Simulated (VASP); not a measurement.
Entries from a set of simulations; values are calculated unless marked as measured.

### RbMgF3 (001), MgF2 faces, 3 units: relaxation and electronic structure

The cell holds 18 atoms: 4 Mg, 11 F and 3 Rb. Cell: a = 4.060 Å, b = 4.060 Å, c = 30.180 Å, α = 90.0°, β = 90.0°, γ = 90.0°. It derives from RbMgF3 (perovskite RbMgF3). Vacuum lies along c.

```yaml
method: PBE; plane waves and PAW (Mg, F, Rb_pv) (and 1 further level or step)
program: VASP 6.6.1
settings_of_one_run: PAW datasets (Mg, F, Rb_pv), PAW release PBE 64, 6×6×1 k-mesh, ENCUT 400 eV, ISMEAR 0, SIGMA 0.05 eV
notes: Values taken over the cell’s volume include its vacuum. Semilocal band edges put the ionisation potential too low and the gap too small. The cell in the plane was kept as given and was not relaxed here.
ionisation_potential_of_the_slab: 7.51 eV
polarisability_per_area_of_the_slab_or_monolayer: 0.656 Å
```

The ionisation potential is 7.51 eV at both faces. The slab's composition differs from the bulk's (RbMgF3).

Wall times in the study that this comes from, which may hold more runs than are used here (VASP, PBE, Rb3Mg4F11, 18 atoms, k-mesh 6×6×1, cutoff 400 eV), all on 4 MPI ranks of Intel Xeon Platinum 8488C (Sapphire Rapids), shared host:

| run | runs | wall time |
| --- | --- | --- |
| relaxation of atoms | 1 | 6.5 min |
| SCF and DOS | 1 | 54 s |
| SCF | 3 | 46 s each |

[Lines on the potential files, build, host, timing and source positions are cut from VASP's logs without a mark.]

[Logs are printed without paths, hosts, clocks, repeated set-up lines and the standing remarks that a program may print on its own settings, such as how far it seeks lower states.]

[Hosts, paths, dates, database ids (printed as entryN), source tags and the programs' standing remarks are cut or masked in the printed files.]

[In band tables of VASP the shares of atoms and orbitals are scaled to a sum of 1 inside the atoms' spheres.]

[Runs that stopped without an error message from VASP are left out.]
